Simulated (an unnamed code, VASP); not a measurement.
**One calculation of NaYAg, two programs**

The input INCAR:

```
ALGO = Normal
EDIFF = 1E-7
ENCUT = 520
ISIF = 2
ISMEAR = -5
LASPH = T
LCHARG = F
LMAXMIX = 4
LMIXTAU = T
LORBIT = 11
LREAL = F
LWAVE = F
METAGGA = R2SCAN
NBANDS = 38
NEDOS = 1001
NELM = 60
PREC = Accurate
SIGMA = 0.0116
```

KPOINTS

```
k-points
0
Gamma
  6 6 4
```

File POSCAR:

```
NaYAg
1.0
    4.6620030000      0.0000000000      0.0000000000
   -2.3310010000      4.0374150000      0.0000000000
    0.0000000000      0.0000000000      7.2741320000
Na Y Ag
2 2 2
Direct
    0.3333000000      0.6667000000      0.2790000000
    0.6666000000      0.3333000000      0.7790000000
    0.0000000000      0.0000000000      0.0000000000
    0.0000000000      0.0000000000      0.5000000000
    0.3333000000      0.6667000000      0.6850000000
    0.6666000000      0.3333000000      0.1850000000
```

Input for the unnamed code:

```yaml
crystal:
  lattice:
    - [4.662003, 0.0, 0.0]
    - [-2.331001, 4.037415, 0.0]
    - [0.0, 0.0, 7.274132]
  atoms:
    - { symbol: Na, position: [0.3333, 0.6667, 0.279] }
    - { symbol: Na, position: [0.6666, 0.3333, 0.779] }
    - { symbol: "Y", position: [0.0, 0.0, 0.0] }
    - { symbol: "Y", position: [0.0, 0.0, 0.5] }
    - { symbol: Ag, position: [0.3333, 0.6667, 0.685] }
    - { symbol: Ag, position: [0.6666, 0.3333, 0.185] }
  symmetry: { tolerance: 0.0003 }
kpoints:
  mp_grid: { grid: [6, 6, 4], shift: [0, 0, 0] }
  band_path:
    path:
      - [0.0, 0.0, 0.0]
      - [0.49999991, 1.2e-07, 0.0]
      - [0.33333327, 0.33333352, 0.0]
      - [0.0, 0.0, 0.0]
      - [0.0, 0.0, 0.5]
      - [0.49999991, 1.2e-07, 0.5]
      - [0.33333327, 0.33333352, 0.5]
      - [0.0, 0.0, 0.5]
      - [0.49999991, 1.2e-07, 0.5]
      - [0.49999991, 1.2e-07, 0.0]
      - [0.33333327, 0.33333352, 0.5]
    npoints: 7
magnetization:
  spin_polarized: false
scf:
  occupations: { method: cold, width: 0.0116 }
  lower_state_search: "off"
  max_iter: 200
hamiltonian:
  pseudopotentials: { kind: paw }
  xc: r2scan
basis:
  ecutwfc: 500
  fft_grid_basis: typed
output:
  forces: true
  stress: true
  eigenvalues: true
  bader: true
  populations: true
  elf: true
  write_potential: true
  volumetric_format: npy
  dos:
    e_range: [-12, 8]
    de: 0.05
    projected: { site_lists: { Ag: [Ag], Na: [Na], "Y": ["Y"] } }
  write_density: true
checkpoint:
  read: saved_state
```

The cell was built by a generator and needn't be a form met in nature.

Alike in both runs: task density of states; functional r2SCAN; k mesh 6 × 6 × 4; no spin polarisation.

|  | VASP | unnamed code |
| --- | --- | --- |
| version | VASP 6.6.1 | unnamed code |
| potentials or method | VASP PAW PBE potentials, release 64 (Na_pv, Y_sv, Ag) | PAW plane waves |
| plane-wave cutoff (eV) | 520 | 500 |
| occupations | tetrahedron | cold, width 0.0116 eV |
| valence electrons in the cell | 58 | 78 |

|  | VASP | unnamed code | unnamed code less VASP |
| --- | --- | --- | --- |
| pressure (GPa) | 6.2 | 6.3 | +0.12 |
| largest component of the traceless stress (GPa) | 0.87 | 0.83 | -0.038 |
| rms of the force components (eV/Å) | 0.144 | 0.139 | -0.0047 |

Atom by atom the forces differ by 0.012 eV/Å (rms over components). The two sets of potentials don't hold the same shells in valence. The unnamed code warned: «structure_snapped_to_symmetry».

Caveats: the PAW data sets were made with another functional, which shifts forces and pressure a little (VASP); tetrahedron occupations give inexact forces and stress in metals.
